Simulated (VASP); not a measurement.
An input for the unnamed code (written as the equivalent of a VASP run, and not itself run):

Unnamed-code input:
```yaml
crystal:
  lattice:
    - [2.0749769, -3.5939655, 0.0000000]
    - [2.0749769, 3.5939655, 0.0000000]
    - [0.0000000, 0.0000000, 5.7021223]
  atoms:
    - { symbol: Mn, position: [0.0000000, 0.0000000, 0.5000000], spin: 3.8 }
    - { symbol: Mn, position: [0.0000000, 0.0000000, 1.0000000], spin: 3.8 }
    - { symbol: Sb, position: [0.3333330, 0.6666670, 0.2500000], spin: -0.2 }
    - { symbol: Sb, position: [0.6666670, 0.3333330, 0.7500000], spin: -0.2 }
kpoints:
  mp_grid: { grid: [8, 8, 5] }
hamiltonian:
  xc: r2scan
  pseudopotentials: { kind: paw }
magnetization: { spin_polarized: true }
scf:
  occupations: { method: methfessel_paxton, width: 0.1 }
  max_iter: 100
relax:
  max_steps: 60
  f_tol: 0.02
  cell: {}
output: { forces: true, stress: true, eigenvalues: true }
```

### Question
Translate this input to VASP (INCAR, KPOINTS, POSCAR, choice of POTCAR).

### Answer
This is not unique; one that fits is 
**POSCAR**
```
MnSb
1
    2.0749768987    -3.5939654957     0.0000000000
    2.0749768987     3.5939654957    -0.0000000000
    0.0000000000    -0.0000000000     5.7021222521
Mn Sb
2 2
Direct
  0.0000000000   0.0000000000   0.5000000000
  0.0000000000   0.0000000000   1.0000000000
  0.3333330000   0.6666670000   0.2500000000
  0.6666670000   0.3333330000   0.7500000000
```

KPOINTS:
```
Automatic mesh
0
Gamma
8 8 5
0 0 0
```

INCAR:
```
# general
SYSTEM =MnSb
PREC   =Accurate
ENCUT  =400
LREAL  =.FALSE.
LASPH  =.TRUE.

# electronic loop
EDIFF  =1E-6
NELM   =100
ALGO   =Normal
LMAXMIX=4
LMIXTAU=.TRUE.

# smearing
ISMEAR =1
SIGMA  =0.1

# functional
METAGGA=R2SCAN

# spin
ISPIN  =2
MAGMOM =2*3.8 2*-0.2

# ions
IBRION =2
NSW    =60
ISIF   =3
EDIFFG =-0.02

# output
LWAVE  =.FALSE.
LCHARG =.FALSE.
LORBIT =10
```

POTCAR, in this order: Mn_pv Sb (PBE.64 set). Program: vasp_std.

Limits of the translation: each code has its own PAW files, so the cut-off isn't converted (ENCUT is set for VASP's; basis.ecutwfc is left out, and the unnamed code then takes the one that its files recommend); the unnamed code stops its SCF on the density residual and VASP on the energy change (EDIFF).

The compound is MnSb in the NiAs type structure. This run relaxes it. Symmetry was kept, so distortions that lower it aren't found. The start is the result of an earlier pass.
